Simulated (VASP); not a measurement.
Level of theory: LDA (Ceperley-Alder, Perdew-Zunger), VASP's LDA PAW potentials (set 64) (plane waves; VASP).

The input files of a VASP run:

**KPOINTS**
```
kpoints
0
G
 20 20 20
```

INCAR:
```
SYSTEM = Li
PREC = Accurate; ENCUT = 620; LREAL = .False.
LASPH = .True.
EDIFF = 1E-6; NELM = 100; ALGO = Normal
ISMEAR = 1; SIGMA = 0.1
IBRION = 2; NSW = 40; ISIF = 3
EDIFFG = -0.02; PSTRESS = 450
LWAVE = .False.; LCHARG = .False.
```

**POSCAR**
```
Li
1.0
 -1.2897794500   1.2897794500   1.2897794500
  1.2897794500  -1.2897794500   1.2897794500
  1.2897794500   1.2897794500  -1.2897794500
Li
1
Direct
  0.0000000000   0.0000000000   0.0000000000
```

POTCAR, in this order: Li_sv (LDA.64 set). Program: vasp_std.

Output of the run:

**OSZICAR**
```
       N       E                     dE             d eps       ncg     rms          rms(c)
DAV:   1     0.169721600136E+01    0.16972E+01   -0.92158E+02  2690   0.508E+02
DAV:   2    -0.109426581750E+01   -0.27915E+01   -0.24976E+01  3630   0.587E+01
DAV:   3    -0.118525717951E+01   -0.90991E-01   -0.90845E-01  2925   0.859E+00
DAV:   4    -0.118604680818E+01   -0.78963E-03   -0.78964E-03  3545   0.670E-01
DAV:   5    -0.118605469579E+01   -0.78876E-05   -0.78878E-05  3060   0.382E-02    0.136E+00
DAV:   6    -0.120700502325E+01   -0.20950E-01   -0.32428E-03  3195   0.480E-01    0.866E-01
DAV:   7    -0.122058595738E+01   -0.13581E-01   -0.90034E-03  3390   0.767E-01    0.417E-02
DAV:   8    -0.122055939382E+01    0.26564E-04   -0.90555E-05  3350   0.846E-02    0.917E-03
DAV:   9    -0.122056096619E+01   -0.15724E-05   -0.52453E-06  3085   0.306E-02    0.114E-03
DAV:  10    -0.122056107437E+01   -0.10818E-06   -0.10905E-07  1825   0.425E-03
   1 F= 0.11899453E+01 E0= 0.11898239E+01  d E =0.118995E+01
       N       E                     dE             d eps       ncg     rms          rms(c)
DAV:   1    -0.122855534762E+01   -0.79944E-02   -0.13257E-03  2735   0.384E-01    0.607E-02
DAV:   2    -0.122853902310E+01    0.16325E-04   -0.55330E-05  2985   0.772E-02    0.355E-02
DAV:   3    -0.122852973686E+01    0.92862E-05   -0.29660E-05  3980   0.347E-02    0.513E-03
DAV:   4    -0.122852956633E+01    0.17053E-06   -0.44278E-07  1750   0.105E-02
   2 F= 0.11899111E+01 E0= 0.11897933E+01  d E =-.342054E-04
```

OUTCAR:
```
------------------------ aborting loop because EDIFF is reached ----------------------------------------
  FORCE on cell =-STRESS in cart. coord.  units (eV):
  Direction    XX          YY          ZZ          XY          YZ          ZX
  --------------------------------------------------------------------------------------
  Total        2.4163577      2.4163577      2.4163577      0.0000000     -0.0000000      0.0000000
  in kB      449.6124277    449.6124277    449.6124277      0.0000000     -0.0000000      0.0000000
  external PRESSURE =      -0.3875723 kB  Pullay stress =     450.0000000 kB
  volume of cell :        8.61
      direct lattice vectors                 reciprocal lattice vectors
    -1.291193022  1.291193022  1.291193022     0.000000000  0.387238772  0.387238772
     1.291193022 -1.291193022  1.291193022     0.387238772  0.000000000  0.387238772
     1.291193022  1.291193022 -1.291193022     0.387238772  0.387238772  0.000000000
 POSITION                                       TOTAL-FORCE (eV/Angst)
 -----------------------------------------------------------------------------------
      2.58239      0.00000      0.00000        -0.000000      0.000000     -0.000000
 -----------------------------------------------------------------------------------
    total drift:                                0.000000      0.000000      0.000000
  FREE ENERGIE OF THE ION-ELECTRON SYSTEM (eV)
  ---------------------------------------------------
  free  energy   TOTEN  =        -1.2285295663 eV

  energy  without entropy=       -1.2288829677  energy(sigma->0) =       -1.22864737
  enthalpy is  TOTEN    =         1.1899110814 eV   P V=        2.4184406478

 reached required accuracy - stopping structural energy minimisation
```
(Selected blocks of OUTCAR.)

**CONTCAR**
```
Li
   1.00000000000000
    -1.2911930219210122    1.2911930219210122    1.2911930219210122
     1.2911930219210122   -1.2911930219210122    1.2911930219210122
     1.2911930219210122    1.2911930219210122   -1.2911930219210122
  Li
     1
Direct
     0.0000000000000000    1.0000000000000000    1.0000000000000000
```

File OUTCAR:
```
 val. band max:        4.0872792181   @ k =   0.5000   0.5000   0.0500

 cond. band min:       4.1587321934   @ k =   0.3500   0.1500  -0.0000


 Fermi energy:         4.1349173795

 k-point     1 :       0.0000    0.0000    0.0000
  band No.  band energies     occupation
      1     -40.7073      2.00000
      2       0.3281      2.00000
      3      30.3674      0.00000
      4      30.3674      0.00000
      5      30.3674      0.00000

 k-point     2 :       0.0500    0.0000    0.0000
  band No.  band energies     occupation
      1     -40.6973      2.00000
      2       0.3712      2.00000
      3      29.7714      0.00000
      4      29.8526      0.00000
      5      30.1862      0.00000

 k-point     3 :       0.1000    0.0000    0.0000
  band No.  band energies     occupation
      1     -40.6685      2.00000
      2       0.5021      2.00000
      3      27.9331      0.00000
      4      28.6993      0.00000
      5      29.6639      0.00000

 k-point     4 :       0.1500    0.0000    0.0000
  band No.  band energies     occupation
      1     -40.6232      2.00000
      2       0.7287      2.00000
      3      25.3016      0.00000
      4      27.3922      0.00000
      5      28.8890      0.00000

 k-point     5 :       0.2000    0.0000    0.0000
  band No.  band energies     occupation
      1     -40.5663      2.00000
      2       1.0522      2.00000
      3      22.4948      0.00000
      4      26.1454      0.00000
      5      28.0017      0.00000

 k-point     6 :       0.2500    0.0000    0.0000
  band No.  band energies     occupation
      1     -40.5030      2.00000
      2       1.4790      2.00000
      3      19.7998      0.00000
      4      25.0415      0.00000
      5      27.1274      0.00000

 k-point     7 :       0.3000    0.0000    0.0000
  band No.  band energies     occupation
      1     -40.4394      2.00000
      2       2.0068      2.00000
      3      17.3366      0.00000
...
```

The crystal is Li in the bcc structure. This run relaxes it under an external pressure of 45 GPa, where bcc is no longer lithium's stable phase. It is a metal: the space between the printed band edges comes from the finite k-mesh and isn't a gap. Symmetry was kept, so distortions that lower it aren't found.
